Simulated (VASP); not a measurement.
```
Al
1.0
    0.00000     2.01016     2.05359
    2.04643     0.00000     2.05359
    2.04643     2.01016     0.00000
Al
1
Cartesian
  0.00000   0.00000   0.00000
```

The base run (VASP): PBE GGA, plane waves, VASP's PBE PAW potentials (set 64). Run with 400 eV cut-off, 14×14×14 Γ-centred mesh, first-order Methfessel-Paxton smearing of 0.10 eV, potentials Al.

The k-point mesh is varied, both its spacing (KSPACING) and whether it is centred on Γ (KGAMMA). ΔE counts from the most expensive setting, which is not shown to be converged: the energy still goes up and down by some 10 meV/atom among the densest meshes. The base run took about 8 core-seconds. Times come from single runs on busy shared machines, so they are rough: good to a factor of about 2.

Pressures at a finite cut-off, here 400 eV, hold a Pulay part, which wasn't tested here.

```
setting                                                  cost over the base run  electronic steps  ΔE (meV/atom)  pressure (GPa)
-------------------------------------------------------  ----------------------  ----------------  -------------  --------------
KGAMMA = .TRUE., KSPACING = 0.8, KPOINTS file removed                 about 1/5                10          291.4           -0.98
KGAMMA = .TRUE., KSPACING = 0.4, KPOINTS file removed                 about 1/3                10          -42.0           -1.98
KGAMMA = .FALSE., KSPACING = 0.5, KPOINTS file removed                about 1/3                10            9.6           -1.87
KGAMMA = .FALSE., KSPACING = 0.25, KPOINTS file removed    within a factor of 2                10           -5.5           -1.81
base run                                                              reference                10           11.1           -1.98
KGAMMA = .FALSE., KSPACING = 0.16, KPOINTS file removed    within a factor of 2                10            0.0           -1.83
```

Left out are runs that failed, have no time on record or changed the cell.

The compound is Al in the fcc structure. The cell was not relaxed at this level, it is distorted from the ideal structure.
